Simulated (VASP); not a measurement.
Computed with PBE GGA + U (Dudarev), VASP's PBE PAW potentials (set 64) (plane waves; VASP).

VASP input:

### KPOINTS
```
Automatic mesh
0
Gamma
8 8 8
0 0 0
```

### INCAR
```
# general
SYSTEM   =FeO
PREC     =Accurate
ENCUT    =520   # plane-wave cut-off (eV)
LREAL    =.FALSE.
LASPH    =.TRUE.

# electronic loop
EDIFF    =1E-6
NELM     =100   # most electronic steps
ALGO     =Normal   # blocked Davidson
LMAXMIX  =2   # l cut-off of mixed one-centre charges

# smearing
ISMEAR   =0   # Gaussian
SIGMA    =0.05

# functional
GGA      =PE   # PBE

# spin
ISPIN    =2
MAGMOM   =4.0 -4.0 2*0.0

# DFT+U
LDAU     =.TRUE.
LDAUTYPE =2
LDAUL    =2 -1
LDAUU    =5.0 0
LDAUJ    =0 0
LDAUPRINT=1

# ions
ISIF     =2   # forces and stress, cell fixed

# output
LWAVE    =.FALSE.
LCHARG   =.FALSE.
LORBIT   =10
```

File POSCAR:
```
FeO
1
    4.4166000000     2.2083000000     2.2083000000
    2.2083000000     4.4166000000     2.2083000000
    2.2083000000     2.2083000000     4.4166000000
Fe O
2 2
Direct
  0.0000000000   0.0000000000   0.0000000000
  0.5000000000   0.5000000000   0.5000000000
  0.2500000000   0.2500000000   0.2500000000
  0.7500000000   0.7500000000   0.7500000000
```

POTCAR, in this order: Fe O (PBE.64 set). Program: vasp_std.

What does the run give for the energy per atom (σ→0), cell moment, pressure, band gap (on the k-mesh)?

The energy per atom (σ→0) is -6285 meV/atom. The cell moment is 0.00 μB and the band gap (on the k-mesh) is none (metal, semimetal or under 0.01 eV). The pressure comes out as -8.26 GPa.

OSZICAR:
```
...
DAV:  13    -0.251421675164E+02   -0.86337E-03   -0.47256E-03  6370   0.119E+00    0.106E-01
DAV:  14    -0.251423237623E+02   -0.15625E-03   -0.50759E-04  6448   0.508E-01    0.329E-02
DAV:  15    -0.251423707614E+02   -0.46999E-04   -0.15503E-04  6776   0.231E-01    0.157E-02
DAV:  16    -0.251423818192E+02   -0.11058E-04   -0.23731E-05  7028   0.590E-02    0.954E-03
DAV:  17    -0.251423860536E+02   -0.42344E-05   -0.59470E-06  4084   0.468E-02    0.648E-03
DAV:  18    -0.251423881023E+02   -0.20487E-05   -0.96805E-06  5646   0.429E-02    0.284E-03
DAV:  19    -0.251423887035E+02   -0.60129E-06   -0.18858E-06  3386   0.173E-02
   1 F= -.25142389E+02 E0= -.25139956E+02  d E =-.486481E-02  mag=    -0.0000
```

The compound is FeO in the rock salt, AFM-II order structure. The cell was not relaxed at this level. The run is one of a series of settings (LDAU = .TRUE., LDAUJ = 0 0, LDAUL = 2 -1, LDAUTYPE = 2, LDAUU = 5.0 0, LMAXMIX = 2 against the base run), some of them coarse on purpose. A gapless solution with U can be a metastable orbital state.
